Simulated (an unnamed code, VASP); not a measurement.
# Cu (Cu wire along [100], 16 atoms a period) in two plane-wave programs, part 2 of 2

Wanted: the spread between two codes on one cell, functional and k mesh. Of the first pair: The structure shown is the start of the unnamed-code relaxation below; VASP solves that cell, so the two are compared at the walk's first step.

VASP 6.6.1 and the unnamed code.

So far: The starting structure; the unnamed code: relaxation, PBE.

## Step 3: VASP: single point, PBE, start cell, pair 1

Level of this step: PBE; plane waves and PAW (Cu) (VASP).

The same cell, functional, mesh and smearing now go to VASP, with its own data sets.

Lines of VASP's logs that name or quote its potential files are left out.

INCAR reads:

```
SYSTEM = Cu
PREC = Accurate
ENCUT = 520
EDIFF = 1E-06
NELM = 120
ISMEAR = -1
SIGMA = 0.05
LREAL = .FALSE.
ALGO = Normal
GGA = PE
NBANDS = 109
LASPH = .TRUE.
LORBIT = 11
LWAVE = .FALSE.
LCHARG = .FALSE.
ISIF = 2
GGA_COMPAT = .FALSE.
KPAR = 4
```

POSCAR reads:

```
Cu
1.0
   12.2450000000      0.0000000000      0.0000000000
    0.0000000000     12.2450000000      0.0000000000
    0.0000000000      0.0000000000      3.6300000000
Cu
16
Direct
    0.2776643528      0.2776643528      0.0000000000
    0.2776643528      0.5741118824      0.0000000000
    0.4258881176      0.4258881176      0.0000000000
    0.4258881176      0.7223356472      0.0000000000
    0.5741118824      0.2776643528      0.0000000000
    0.5741118824      0.5741118824      0.0000000000
    0.7223356472      0.4258881176      0.0000000000
    0.7223356472      0.7223356472      0.0000000000
    0.2776643528      0.4258881176      0.5000000000
    0.2776643528      0.7223356472      0.5000000000
    0.4258881176      0.2776643528      0.5000000000
    0.4258881176      0.5741118824      0.5000000000
    0.5741118824      0.4258881176      0.5000000000
    0.5741118824      0.7223356472      0.5000000000
    0.7223356472      0.2776643528      0.5000000000
    0.7223356472      0.5741118824      0.5000000000
```

KPOINTS reads:

```
Automatic mesh
0
Gamma
1 1 23
0 0 0
```

Potentials, in the order of the species: Cu (PBE family, release 64).

Command:

```
$ mpirun -np 4 vasp_std
```

Numbers of over 12 decimals in the logs are rounded to 6 here.

The log of the run:

```text
[banner, memory and clock lines left out]
running    4 mpi-ranks, on    1 nodes
 distrk:  each k-point on    1 cores,    4 groups
 distr:  one band on    1 cores,    1 groups

 POSCAR found type information on POSCAR Cu
 POSCAR found :  1 types and      16 ions
 LDA part: xc-table for (Slater+PW92), standard interpolation
 POSCAR, INCAR and KPOINTS ok, starting setup
 FFT: planning ... GRIDC
 FFT: planning ... GRID_SOFT
 FFT: planning ... GRID
 WAVECAR not read
 entering main loop
       N       E                     dE             d eps       ncg     rms          rms(c)
DAV:   1     0.157252769681E+04    0.15725E+04   -0.72950E+04  2616   0.198E+03
DAV:   2     0.135991303569E+03   -0.14365E+04   -0.13940E+04  2616   0.420E+02
DAV:   3    -0.500583007511E+02   -0.18605E+03   -0.16501E+03  2674   0.203E+02
DAV:   4    -0.598122680004E+02   -0.97540E+01   -0.95143E+01  2920   0.626E+01
DAV:   5    -0.600485546937E+02   -0.23629E+00   -0.23572E+00  3152   0.807E+00    0.248E+01
DAV:   6    -0.548488948673E+02    0.51997E+01   -0.12001E+02  2920   0.107E+02    0.139E+01
DAV:   7    -0.499582663660E+02    0.48906E+01   -0.22611E+01  3144   0.600E+01    0.346E+00
DAV:   8    -0.500735572769E+02   -0.11529E+00   -0.51322E+00  2971   0.455E+01    0.315E+00
DAV:   9    -0.500365663985E+02    0.36991E-01   -0.14801E+00  3601   0.178E+01    0.256E+00
DAV:  10    -0.499766948608E+02    0.59872E-01   -0.11068E+00  3686   0.116E+01    0.168E+00
DAV:  11    -0.499619803525E+02    0.14715E-01   -0.16923E-01  3107   0.525E+00    0.151E+00
DAV:  12    -0.499255090491E+02    0.36471E-01   -0.63323E-02  3152   0.329E+00    0.751E-01
DAV:  13    -0.499186865241E+02    0.68225E-02   -0.11158E-01  3060   0.305E+00    0.311E-01
DAV:  14    -0.499175308199E+02    0.11557E-02   -0.12093E-02  2826   0.119E+00    0.139E-01
DAV:  15    -0.499172842765E+02    0.24654E-03   -0.24376E-03  2969   0.876E-01    0.615E-02
DAV:  16    -0.499172811612E+02    0.31153E-05   -0.99163E-04  3002   0.418E-01    0.404E-02
DAV:  17    -0.499173218622E+02   -0.40701E-04   -0.19310E-04  3002   0.190E-01    0.258E-02
DAV:  18    -0.499173708756E+02   -0.49013E-04   -0.92304E-05  3044   0.139E-01    0.978E-03
DAV:  19    -0.499173993338E+02   -0.28458E-04   -0.43669E-05  2825   0.843E-02    0.116E-02
DAV:  20    -0.499173979577E+02    0.13761E-05   -0.12359E-05  3041   0.490E-02    0.392E-03
DAV:  21    -0.499173986562E+02   -0.69843E-06   -0.10010E-05  2662   0.323E-02    0.829E-03
DAV:  22    -0.499173974336E+02    0.12225E-05   -0.46728E-06  2602   0.300E-02    0.161E-03
DAV:  23    -0.499173974720E+02   -0.38384E-07   -0.13247E-06  1587   0.107E-02
   1 F= -.49917397E+02 E0= -.49899294E+02  d E =-.362071E-01
```

OUTCAR, selected parts (step 3):

```text
ion  position               nearest neighbor table
   1  0.278  0.278  0.000-   3 2.57   9 2.57  11 2.57   9 2.57  11 2.57
   2  0.278  0.574  0.000-   3 2.57   4 2.57   9 2.57   9 2.57  12 2.57  10 2.57  10 2.57  12 2.57

  LATTYP: Found a simple tetragonal cell.
 ALAT       =    12.2450000000
 C/A-ratio  =     0.2964475296

 Subroutine GETGRP returns: Found 16 space group operations
 (whereof  8 operations were pure point group operations)

The static configuration has the point symmetry D_2h.
 The point group associated with its full space group is D_4h.

 Found     12 irreducible k-points:

   k-points           NKPTS =     12   k-points in BZ     NKDIM =     12   number of bands    NBANDS=    109

   dimension x,y,z NGX =    96 NGY =   96 NGZ =   28
   dimension x,y,z NGXF=   192 NGYF=  192 NGZF=   56

   ENCUT  =  520.0 eV  38.22 Ry    6.18 a.u.  22.77 22.77  6.75*2*pi/ulx,y,z

   NELECT =     176.0000    total number of electrons

 k-points in reciprocal lattice and weights: Automatic mesh
   0.00000000  0.00000000  0.00000000       0.043
   0.00000000  0.00000000  0.04347826       0.087
   0.00000000  0.00000000  0.08695652       0.087
   0.00000000  0.00000000  0.13043478       0.087
   0.00000000  0.00000000  0.17391304       0.087
   0.00000000  0.00000000  0.21739130       0.087
   0.00000000  0.00000000  0.26086957       0.087
   0.00000000  0.00000000  0.30434783       0.087
   0.00000000  0.00000000  0.34782609       0.087
   0.00000000  0.00000000  0.39130435       0.087
   0.00000000  0.00000000  0.43478261       0.087
   0.00000000  0.00000000  0.47826087       0.087

 average (electrostatic) potential at core
       1 -70.5549       2 -70.8639       3 -71.2880       4 -70.8639       5 -70.8639
       6 -71.2880       7 -70.8639       8 -70.5549       9 -70.8639      10 -70.5549
      11 -70.8639      12 -71.2880      13 -71.2880      14 -70.8639      15 -70.5549
      16 -70.8639

 E-fermi :  -0.0631

 k-point     1 :       0.0000    0.0000    0.0000
  band No.  band energies     occupation
    ...
     84      -1.2262      2.00000
     85      -1.2262      2.00000
     86      -1.1373      2.00000
     87      -0.7284      2.00000
     88      -0.7284      2.00000
     89       0.1693      0.01899
     90       0.1693      0.01899
     91       0.9787      0.00000
     92       1.5708      0.00000
     93       1.5957      0.00000
    ...

 k-point     2 :       0.0000    0.0000    0.0435
  band No.  band energies     occupation
    ...
     84      -1.2341      2.00000
     85      -1.2341      2.00000
     86      -1.1493      2.00000
     87      -0.7167      2.00000
     88      -0.7167      2.00000
     89       0.1993      0.01045
     90       0.1993      0.01045
     91       0.9938      0.00000
     92       1.5878      0.00000
     93       1.6325      0.00000
    ...

 k-point     3 :       0.0000    0.0000    0.0870
  band No.  band energies     occupation
    ...
     84      -1.2559      2.00000
     85      -1.2559      2.00000
     86      -1.1796      2.00000
     87      -0.6816      1.99999
     88      -0.6816      1.99999
     89       0.2873      0.00181
     90       0.2873      0.00181
     91       1.0390      0.00000
     92       1.6375      0.00000
     93       1.7137      0.00000
    ...

  Total       -6.5799164     -6.5799164    -11.2146381     -0.0000000      0.0000000      0.0000000
  in kB      -19.3689803    -19.3689803    -33.0119852     -0.0000000      0.0000000      0.0000000
  external PRESSURE =     -23.9166486 kB  Pullay stress =       0.0000000 kB

  energy-cutoff  :      520.00
  volume of cell :      544.28
      direct lattice vectors                 reciprocal lattice vectors
    12.245000000  0.000000000  0.000000000     0.081665986  0.000000000  0.000000000
     0.000000000 12.245000000  0.000000000     0.000000000  0.081665986  0.000000000
     0.000000000  0.000000000  3.630000000     0.000000000  0.000000000  0.275482094

 POSITION                                       TOTAL-FORCE (eV/Angst)
 -----------------------------------------------------------------------------------
      3.40000      3.40000      0.00000         0.485370      0.485370     -0.000000
      3.40000      7.03000      0.00000         0.209633      0.142894     -0.000000
      5.21500      5.21500      0.00000        -0.296701     -0.296701      0.000000
      5.21500      8.84500      0.00000        -0.142894     -0.209633     -0.000000
      7.03000      3.40000      0.00000         0.142894      0.209633     -0.000000
      7.03000      7.03000      0.00000         0.296701      0.296701     -0.000000
      8.84500      5.21500      0.00000        -0.209633     -0.142894     -0.000000
      8.84500      8.84500      0.00000        -0.485370     -0.485370      0.000000
      3.40000      5.21500      1.81500         0.209633     -0.142894      0.000000
      3.40000      8.84500      1.81500         0.485370     -0.485370      0.000000
      5.21500      3.40000      1.81500        -0.142894      0.209633      0.000000
      5.21500      7.03000      1.81500        -0.296701      0.296701     -0.000000
      7.03000      5.21500      1.81500         0.296701     -0.296701     -0.000000
      7.03000      8.84500      1.81500         0.142894     -0.209633     -0.000000
      8.84500      3.40000      1.81500        -0.485370      0.485370     -0.000000
      8.84500      7.03000      1.81500        -0.209633      0.142894     -0.000000
 -----------------------------------------------------------------------------------
    total drift:                                0.000000      0.000000     -0.000000

  FREE ENERGIE OF THE ION-ELECTRON SYSTEM (eV)
  ---------------------------------------------------
  free  energy   TOTEN  =       -49.9173974720 eV

  energy  without entropy=      -49.8811903819  energy(sigma->0) =      -49.89929393

 total charge
# of ion       s       p       d       tot
------------------------------------------
    1        0.443   0.144   9.254   9.841
    2        0.430   0.251   9.215   9.895
    3        0.426   0.368   9.178   9.972
    4        0.430   0.251   9.215   9.895
    5        0.430   0.251   9.215   9.895
    6        0.426   0.368   9.178   9.972
    7        0.430   0.251   9.215   9.895
    8        0.443   0.144   9.254   9.841
    9        0.430   0.251   9.215   9.895
   10        0.443   0.144   9.254   9.841
   11        0.430   0.251   9.215   9.895
   12        0.426   0.368   9.178   9.972
   13        0.426   0.368   9.178   9.972
   14        0.430   0.251   9.215   9.895
   15        0.443   0.144   9.254   9.841
   16        0.430   0.251   9.215   9.895
--------------------------------------------------
tot          6.912   4.055 147.446 158.413

[... 3 further parts left out ...]
```

## Step 4: Differences

Known differences besides the potentials themselves: the data sets hold 304 valence electrons in the unnamed code (on its PAW soft_1 files) and 176 in VASP; the cutoff is 420 eV in the unnamed code and 520 eV in VASP. Total energies have different zeros and are not compared.

Forces on 7 of the 16 atoms, those with the largest forces and the largest differences (eV/Å; atoms numbered as in POSCAR):

| atom | unnamed code x, y, z | VASP x, y, z |
| --- | --- | --- |
| Cu1 | 0.509, 0.509, 0.000 | 0.485, 0.485, 0.000 |
| Cu6 | 0.297, 0.297, 0.000 | 0.297, 0.297, 0.000 |
| Cu8 | -0.509, -0.509, 0.000 | -0.485, -0.485, 0.000 |
| Cu10 | 0.509, -0.509, 0.000 | 0.485, -0.485, 0.000 |
| Cu12 | -0.297, 0.297, 0.000 | -0.297, 0.297, 0.000 |
| Cu13 | 0.297, -0.297, 0.000 | 0.297, -0.297, 0.000 |
| Cu15 | -0.509, 0.509, 0.000 | -0.485, 0.485, 0.000 |

The forces differ by 15 meV/Å r.m.s., which is 5.8 % of the r.m.s. force of 0.254 eV/Å (both taken over all components).

## Step 5: Other set-ups

Further runs change the set-up of one program: the unnamed code's method, potentials or start, or VASP's data sets, cutoff or form of LDA. The table gives that difference for each run.

| run | r.m.s. force difference (meV/Å) |
| --- | --- |
| as above | 15 |
| VASP with the data sets Cu_sv_GW and a cutoff of 610 eV | 1.5 |

## Step 6: unnamed code: relaxation, PBE

This run makes the geometry at which the two programs are then compared. The cell compared in this pair holds 377.86 Å³, against 544.28 Å³ for the pair before.

The structure compared here is the end of the unnamed-code relaxation.

This is the run of step 2 again, met here at its other cell.

## Step 7: VASP: single point, PBE, cell relaxed in part, pair 2

The same cell, functional, mesh and smearing now go to VASP, with its own data sets.

INCAR, as its differences from that of step 3:

```diff
@@ -2,3 +2,3 @@
 PREC = Accurate
-ENCUT = 520
+ENCUT = 600
 EDIFF = 1E-06
```

POSCAR reads:

```
Cu
1.0
   12.2450000000      0.0000000000      0.0000000000
    0.0000000000     12.2450000000      0.0000000000
    0.0000000000      0.0000000000      2.5200814666
Cu
16
Direct
    0.2437324574      0.2437324574      0.0000000000
    0.2311082392      0.5855517926      0.0000000000
    0.4112660632      0.4112660632      0.0000000000
    0.4144482074      0.7688917608      0.0000000000
    0.5855517926      0.2311082392      0.0000000000
    0.5887339368      0.5887339368      0.0000000000
    0.7688917608      0.4144482074      0.0000000000
    0.7562675426      0.7562675426      0.0000000000
    0.2311082392      0.4144482074      0.5000000000
    0.2437324574      0.7562675426      0.5000000000
    0.4144482074      0.2311082392      0.5000000000
    0.4112660632      0.5887339368      0.5000000000
    0.5887339368      0.4112660632      0.5000000000
    0.5855517926      0.7688917608      0.5000000000
    0.7562675426      0.2437324574      0.5000000000
    0.7688917608      0.5855517926      0.5000000000
```

KPOINTS is that of step 3.

Command:

```
$ mpirun -np 4 vasp_std
```

The log of the run:

```text
[... set-up lines as in an earlier step ...]
 entering main loop
       N       E                     dE             d eps       ncg     rms          rms(c)
DAV:   1     0.177045937306E+04    0.17705E+04   -0.81039E+04  2616   0.256E+03
DAV:   2     0.219394984242E+03   -0.15511E+04   -0.15035E+04  2616   0.513E+02
DAV:   3    -0.471107632008E+02   -0.26651E+03   -0.24139E+03  2616   0.249E+02
DAV:   4    -0.633748154461E+02   -0.16264E+02   -0.15791E+02  2911   0.854E+01
[...]
DAV:  17    -0.518608635750E+02   -0.33397E-04   -0.10541E-04  2903   0.822E-02    0.194E-02
DAV:  18    -0.518608679351E+02   -0.43600E-05   -0.61019E-05  3049   0.891E-02    0.847E-03
DAV:  19    -0.518608676417E+02    0.29330E-06   -0.59855E-06  2803   0.373E-02
   1 F= -.51860868E+02 E0= -.51829217E+02  d E =-.633020E-01
```

OUTCAR, selected parts (step 7):

```text
  Total        0.6099929      0.6099929      1.1104559     -0.0000000      0.0000000      0.0000000
  in kB        2.5864449      2.5864449      4.7084693     -0.0000000      0.0000000      0.0000000
  external PRESSURE =       3.2937864 kB  Pullay stress =       0.0000000 kB

 POSITION                                       TOTAL-FORCE (eV/Angst)
 -----------------------------------------------------------------------------------
      2.98450      2.98450      0.00000        -0.026589     -0.026589      0.000000
      2.82992      7.17008      0.00000        -0.022187      0.001333      0.000000
      5.03595      5.03595      0.00000        -0.002571     -0.002571      0.000000
      5.07492      9.41508      0.00000        -0.001333      0.022187      0.000000
      7.17008      2.82992      0.00000         0.001333     -0.022187      0.000000
      7.20905      7.20905      0.00000         0.002571      0.002571      0.000000
      9.41508      5.07492      0.00000         0.022187     -0.001333     -0.000000
      9.26050      9.26050      0.00000         0.026589      0.026589     -0.000000
      2.82992      5.07492      1.26004        -0.022187     -0.001333      0.000000
      2.98450      9.26050      1.26004        -0.026589      0.026589     -0.000000
      5.07492      2.82992      1.26004        -0.001333     -0.022187     -0.000000
      5.03595      7.20905      1.26004        -0.002571      0.002571      0.000000
      7.20905      5.03595      1.26004         0.002571     -0.002571      0.000000
      7.17008      9.41508      1.26004         0.001333      0.022187      0.000000
      9.26050      2.98450      1.26004         0.026589     -0.026589      0.000000
      9.41508      7.17008      1.26004         0.022187      0.001333     -0.000000
 -----------------------------------------------------------------------------------
    total drift:                                0.000000      0.000000      0.000000

  FREE ENERGIE OF THE ION-ELECTRON SYSTEM (eV)
  ---------------------------------------------------
  free  energy   TOTEN  =       -51.8608676417 eV

  energy  without entropy=      -51.7975656911  energy(sigma->0) =      -51.82921667

[... 1 part as in an earlier step ...]

[... 2 further parts left out ...]
[key lines of the parts left out:]
E-fermi :   1.6211
```

## Step 8: Differences

What differs besides the data sets and the points named for the pairs above, as far as they apply: the data sets hold 304 valence electrons in the unnamed code (on its PAW soft_1 files) and 176 in VASP; the cutoff is 420 eV in the unnamed code and 600 eV in VASP; the unnamed code's pressure holds a Pulay correction, VASP's none. Total energies have different zeros and are not compared.

Compared:

| quantity | unnamed code | VASP | difference |
| --- | --- | --- | --- |
| pressure (GPa) | -0.03 | 0.33 | -0.36 |

The largest component of a force difference here is 27 meV/Å.

## Step 9: Outcome

```
r.m.s. force difference (single point, PBE, start cell, pair 1)           : 5.8 % of the r.m.s. force
r.m.s. force difference (single point, PBE, cell relaxed in part, pair 2) : 14 meV/Å
```

**Reading.** The r.m.s. force difference is 5.8 % of the r.m.s. force (single point, PBE, start cell, pair 1), beyond the 3 % picked in this series as the mark of a large difference. The data sets hold unlike numbers of valence electrons (304 in the unnamed code and 176 in VASP), so part of the differences may come from the potentials. Single point, PBE, start cell, pair 1, VASP with the data sets Cu_sv_GW and a cutoff of 610 eV: r.m.s. force difference goes from 15 to 1.5 meV/Å. What causes the difference of the single point, PBE, cell relaxed in part, pair 2 pair stays open here. How closely two codes agree says nothing of how well the functional describes the real material.

[Lines on the potential files, build, host, timing and source positions are cut from VASP's logs without a mark.]

[Logs are printed without paths, hosts, clocks, repeated set-up lines and the standing remarks that a program may print on its own settings, such as how far it seeks lower states.]

[Hosts, paths, dates, database ids (printed as entryN), source tags and the programs' standing remarks are cut or masked in the printed files.]

[VASP runs that did not converge can be left out without a line of their own.]
